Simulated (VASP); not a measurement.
Li3GaAs2, 6 atoms in the cell. The structure is trigonal, space group P-3m1 (No. 164). Conventional cell: a = 5.328 Å, b = 5.328 Å, c = 4.538 Å, α = 90.00°, β = 90.00°, γ = 120.00°. Li (site symmetry 2/m) is surrounded by 2 As at 2.10 Å. Ga (site symmetry -3m) is surrounded by 6 As at 3.19 Å and 12 Li at 3.50 Å. As (site symmetry 3m) has 3 Li at 2.10 Å as nearest neighbours. The cell was built by a generator and needn't be a form met in nature. The cell isn't the ideal one: species swapped into the RbAu3Se2 type (P-3m1, No. 164).

| Property | Result |
| --- | --- |
| Program | VASP 6.6.1 |
| Task | relaxation of cell and atoms |
| Functional | PBE |
| Potentials or basis | VASP PAW PBE potentials, release 64 (Li_sv, Ga_d, As) |
| Cutoff | 600 eV |
| k mesh | 6 × 6 × 4 |
| Occupations | gaussian, width 0.1 eV |
| Spin | no spin polarisation |
| Dipole correction | no |
| Further INCAR settings | ALGO = Normal; EDIFF = 1e-07; IBRION = 2; EDIFFG = -0.04; NSW = 90; ISIF = 3 |

Potentials or basis: VASP PAW PBE potentials, release 64 (Li_sv, Ga_d, As).

Command:

```sh
$ cat potpaw_PBE.64/Li_sv/POTCAR potpaw_PBE.64/Ga_d/POTCAR potpaw_PBE.64/As/POTCAR > POTCAR
$ mpirun -np 1 vasp_std > vasp.out
```

Hardware: 1 thread of Intel(R) Xeon(R) 6975P-C (Granite Rapids), on a shared host.

Task: How long does it take, and how much memory?

Result: Run time: 6.4 min on 1 thread of Intel(R) Xeon(R) 6975P-C (Granite Rapids) (shared host), peak memory 0.33 GiB. Counts: scf iterations 113, k points 24, ion steps 11.
